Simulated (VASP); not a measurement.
The system is Be3CdSe4.

```
Be Cd Se
1.0
     4.59404    0.00000    0.00000
     0.00000    4.59404    0.00000
     0.00000    0.00000    8.67151
Be Cd Se
3 1 4
Direct
  0.00000 0.00000 0.50000
  0.50000 0.50000 0.14723
  0.50000 0.50000 0.85277
  0.00000 0.00000 0.00000
  0.00000 0.50000 0.31879
  0.50000 0.00000 0.31879
  0.00000 0.50000 0.68121
  0.50000 0.00000 0.68121
```

The cell was built by a generator and needn't be a form met in nature.

* Program: VASP 6.6.1
* Task: relaxation of cell and atoms
* Functional: PBE
* Potentials or basis: VASP PAW PBE potentials, release 64 (Be, Cd, Se)
* Cutoff: 520 eV
* k mesh: 3 × 3 × 2
* Occupations: gaussian, width 0.15 eV
* Spin: no spin polarisation

At the start: pressure -9.3 GPa; volume 22.88 Å³/atom.

How do energy, volume and symmetry change on relaxing?

Over 16 steps the energy falls by 251.2 meV/atom and the volume is 18.12 Å³/atom (-20.8 %); space group P4/mmm (No. 123, to 0.05 Å).

Step by step:
| step | energy change (eV) | largest force (eV/Å) | pressure (GPa) | volume (Å³) |
| --- | --- | --- | --- | --- |
| 1 | 0.0000 | 0.6204 | -9.34 | 183.01 |
| 2 | -1.4242 | 0.7958 | -1.77 | 149.90 |
| 3 | -1.4650 | 0.8225 | 0.42 | 144.50 |
| 4 | -1.4641 | 0.8287 | 0.92 | 143.72 |
| 5 | -1.6410 | 0.7141 | 1.06 | 142.97 |
| 6 | -1.9569 | 0.2634 | 1.79 | 140.51 |
| 7 | -1.9574 | 0.2490 | 1.99 | 140.17 |
| 8 | -1.9901 | 0.1564 | -1.31 | 147.68 |
| 9 | -1.9994 | 0.1849 | -0.43 | 145.19 |
| 10 | -1.9993 | 0.1862 | -0.26 | 144.95 |
| 11 | -1.9994 | 0.1858 | -0.13 | 145.05 |
| 12 | -2.0069 | 0.1233 | 0.13 | 144.51 |
| 13 | -2.0070 | 0.1135 | 0.15 | 144.43 |
| 14 | -2.0065 | 0.0960 | 0.25 | 144.28 |
| 15 | -2.0070 | 0.1111 | 0.19 | 144.41 |
| 16 | -2.0096 | 0.0353 | -0.09 | 144.93 |

Final structure:
```
Be Cd Se
1.0
     4.36102    0.00000    0.00000
     0.00000    4.36102    0.00000
     0.00000    0.00000    7.62038
Be Cd Se
3 1 4
Direct
  0.00000 0.00000 0.50000
  0.50000 0.50000 0.15869
  0.50000 0.50000 0.84131
  0.00000 0.00000 0.00000
  0.00000 0.50000 0.28611
  0.50000 0.00000 0.28611
  0.00000 0.50000 0.71389
  0.50000 0.00000 0.71389
```

Caveat: the k mesh is coarse (spacing up to 0.46 Å⁻¹), so the values aren't converged; the volume moved by over 15 % at a fixed basis, so the end points are rough; the relaxation stopped at a loose force limit of 0.08 eV/Å, so its end isn't a converged minimum.

Cost: the PBE cell relaxation behind this (8 atoms in its input) took 32 s of wall time on 4 MPI ranks of Intel Xeon 6975P-C (Granite Rapids). Command: `mpirun -np 4 vasp_std > vasp.out`. The host was shared with other jobs, which can slow a run.
